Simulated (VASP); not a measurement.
```
MnSb
1.0
    1.95196    -3.38089     0.00000
    1.95196     3.38089     0.00000
    0.00000     0.00000     5.28289
Mn Sb
2 2
Direct
  0.00000   0.00000   0.50000
  0.00000   0.00000   0.00000
  0.33333   0.66667   0.25000
  0.66667   0.33333   0.75000
```
Starting moments (μB, in the order of the record's atoms Mn Mn Sb Sb): 2.1 2.1 -0.1 -0.1.

Calculation: LDA (Ceperley-Alder, Perdew-Zunger), VASP's LDA PAW potentials (set 64) (plane waves; VASP). Run with 520 eV cut-off, 10×10×7 Γ-centred mesh, tetrahedra with Blöchl corrections, potentials Mn_pv Sb.

Unless said otherwise, spin-orbit coupling is left out, though it shifts the bands of the heavy elements here.

Task: Predict the cell moment, energy per atom (σ→0), band gap (on the k-mesh) with the smallest direct gap where there is one.

Result: 
```json
{
 "band gap (on the k-mesh)": "none (metal, semimetal or under 0.01 eV)",
 "cell_moment": "4.22 μB",
 "energy per atom (σ→0)": "-7365 meV/atom"
}
```

Task: Give the moment on each site (PAW-sphere projection).

Result: 
```json
[
 {"site": "Mn1", "moment (μB)": "2.13"},
 {"site": "Mn2", "moment (μB)": "2.13"},
 {"site": "Sb3", "moment (μB)": "-0.08"},
 {"site": "Sb4", "moment (μB)": "-0.08"}
]
```

The compound is MnSb in the NiAs type structure. It was relaxed first, which changed the volume by -18 %.
